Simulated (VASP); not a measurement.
Computed with PBE GGA, VASP's PBE PAW potentials (set 64) (plane waves; VASP).

Input for VASP

**KPOINTS**
```
K-points
0
G
  7 7 4
```

POSCAR:
```
InN
1
    1.7700000000    -3.0657300000     0.0000000000
    1.7700000000     3.0657300000     0.0000000000
    0.0000000000     0.0000000000     5.7000000000
In N
2 2
Direct
  0.6666670000   0.3333330000   0.5000000000
  0.3333330000   0.6666670000   0.0000000000
  0.6666670000   0.3333330000   0.8790000000
  0.3333330000   0.6666670000   0.3790000000
```

### INCAR
```
SYSTEM = InN
PREC = Accurate; ENCUT = 520; LREAL = .FALSE.
LASPH = .TRUE.
EDIFF = 1E-6; NELM = 100; ALGO = All
LMAXMIX = 4
ISMEAR = 0; SIGMA = 0.05
GGA = PE
ISIF = 2
LWAVE = .FALSE.; LCHARG = .FALSE.
```

POTCAR, in this order: In_d N (PBE.64 set). Program: vasp_std.

Problem. What does the run give for the energy per atom (σ→0), pressure?

Solution. 
- energy per atom (σ→0) = -5.341 eV/atom
- pressure = 5.35 GPa

### OSZICAR
```
...
CGA:  14    -0.213661314178E+02   -0.14921E-03   -0.14844E-03   528   0.961E-04   0.619E-05
CGA:  15    -0.213661614092E+02   -0.29991E-04   -0.30724E-04   528   0.371E-04  -0.994E-05
CGA:  16    -0.213661693581E+02   -0.79489E-05   -0.80027E-05   528   0.122E-04   0.670E-05
CGA:  17    -0.213661737825E+02   -0.44244E-05   -0.43331E-05   528   0.581E-05   0.170E-05
SDA:  18    -0.213661761422E+02   -0.23597E-05   -0.43957E-05   528   0.167E-04  -0.496E-05
CGA:  19    -0.213661778605E+02   -0.17183E-05   -0.22694E-05   528   0.200E-05   0.349E-05
SDA:  20    -0.213661782707E+02   -0.41019E-06   -0.47238E-06   528   0.941E-06   0.748E-06
   1 F= -.21366178E+02 E0= -.21365984E+02  d E =-.388890E-03
```

The compound is InN in the wurtzite structure. The cell was not relaxed at this level. The run is one of a series of settings (ALGO = All against the base run), some of them coarse on purpose.
